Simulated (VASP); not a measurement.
All values below come from TPSS meta-GGA, VASP's PBE PAW potentials (set 64) (plane waves; VASP 6.6.1). For the first row: Run with 520 eV cut-off, 13×13×10 Γ-centred mesh, first-order Methfessel-Paxton smearing of 0.10 eV, potentials Fe Pt.

| system | energy (eV/atom) |
|---|---|
| FePt (L1_0) | -11.5246 |
| Fe (bcc) | -15.9586 |
| Pt (fcc) | -6.6531 |

The references are the elements' solids at the same level; no temperature or zero-point terms are added.  Spin-orbit coupling is left out; it shifts the total energies of solids with Pt, but much of that shift cancels in a formation energy.

Question: What is the formation energy per atom of FePt?

Answer: The references average (1×(-15.9586) + 1×(-6.6531))/2 = -11.3058 eV, so the formation energy is -11.5246 − (-11.3058) = -0.219 eV/atom.
